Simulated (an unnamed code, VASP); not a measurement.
## VBi2ClO4: VASP beside the unnamed code

```
O V Cl Bi
1.0
     3.67378    0.00000    0.00000
     0.00000    3.67378    0.00000
     0.00000    0.00000    8.68398
O V Cl Bi
4 1 1 2
Cartesian
  1.8369 0.0000 7.5116
  0.0000 1.8369 7.5116
  1.8369 0.0000 1.1724
  0.0000 1.8369 1.1724
  0.0000 0.0000 0.0000
  0.0000 0.0000 4.3420
  1.8369 1.8369 6.3065
  1.8369 1.8369 2.3775
```

Alike in both runs: functional PBEsol; k mesh 8 × 8 × 4; occupations gaussian, width 0.0742 eV; no spin polarisation.

The unnamed code relaxed the structure, and its values are those at the end. VASP's run is a single point on that final structure, the one shown.

|  | VASP | unnamed code |
| --- | --- | --- |
| version | VASP 6.6.1 | unnamed code |
| potentials or method | VASP PAW PBE potentials, release 64 (O, V_sv, Cl, Bi_d) | PAW plane waves |
| plane-wave cutoff (eV) | 520 | 420 |
| valence electrons in the cell | 74 | 74 |

|  | VASP | unnamed code | unnamed code less VASP |
| --- | --- | --- | --- |
| pressure (GPa) | 0.2 | 0.0 | -0.25 |
| rms of the force components (eV/Å) | 0.023 | 0.000 | -0.0222 |

With one functional, cell and mesh, what is left measures potentials, basis and numerics.

Caveats: the PAW data sets were made with another functional, which shifts forces and pressure a little (VASP); spin-orbit coupling is left out, which moves the levels of the heavy elements; the run has no spin polarisation; semilocal functionals often make such compounds metallic where correlation or magnetic order opens a gap, which also shifts bond lengths. With open d or f shells a metallic result of PBEsol can be an artefact of self-interaction; +U or a hybrid may open a gap.
